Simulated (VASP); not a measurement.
Wanted: the native input for a VASP 6.6.1 run.

```
Task                   : relaxation of cell and atoms
Functional             : LDA
Potentials or basis    : VASP PAW LDA potentials, release 64 (Y_sv, S)
Cutoff                 : 600 eV
k mesh                 : 12 × 12 × 12
Occupations            : methfessel-paxton, width 0.1 eV
Spin                   : no spin polarisation
Further INCAR settings : ALGO = Normal; EDIFF = 1e-07; IBRION = 2; EDIFFG = -0.005; NSW = 90; ISIF = 3
```

The structure of YS lies in POSCAR:

```
YS                                      
1.0
    0.0000000000      2.7088859121      2.7088859121
    2.7088859121     -0.0000000000      2.7088859121
    2.7088859121      2.7088859121      0.0000000000
  Y               S             
     1     1
Direct
     0.0000000000000000    0.0000000000000000    0.0000000000000000
     0.5000000000000000    0.5000000000000000    0.5000000000000000
```

The cell was built by a generator and needn't be a form met in nature.

These files were run (other wordings do the same):

INCAR

```
SYSTEM = YS
PREC = Accurate
ENCUT = 600
EDIFF = 1E-7
ISMEAR = 1
SIGMA = 0.1
LREAL = .FALSE.
LASPH = .TRUE.
NELM = 80
ALGO = Normal
ISIF = 3
LWAVE = .FALSE.
LCHARG = .FALSE.
IBRION = 2
NSW = 90
EDIFFG = -0.005
```

KPOINTS

```
regular mesh
0
G
  12 12 12
  0 0 0
```

Potentials or basis: VASP PAW LDA potentials, release 64 (Y_sv, S).

Command:

```sh
$ cat potpaw_LDA.64/Y_sv/POTCAR potpaw_LDA.64/S/POTCAR > POTCAR
$ mpirun -np 1 vasp_std > vasp.out
```

Results of the run:

- Pressure after relaxing: 0.0 GPa
- Band gap on the k mesh: none (metal or under the smearing width)

Caveat: the relaxation stopped at its first step, so nothing moved.

Wall time 47 s on 1 thread of Intel(R) Xeon(R) Platinum 8375C CPU @ 2.90GHz (Ice Lake), on a shared host, peak memory 0.21 GiB.
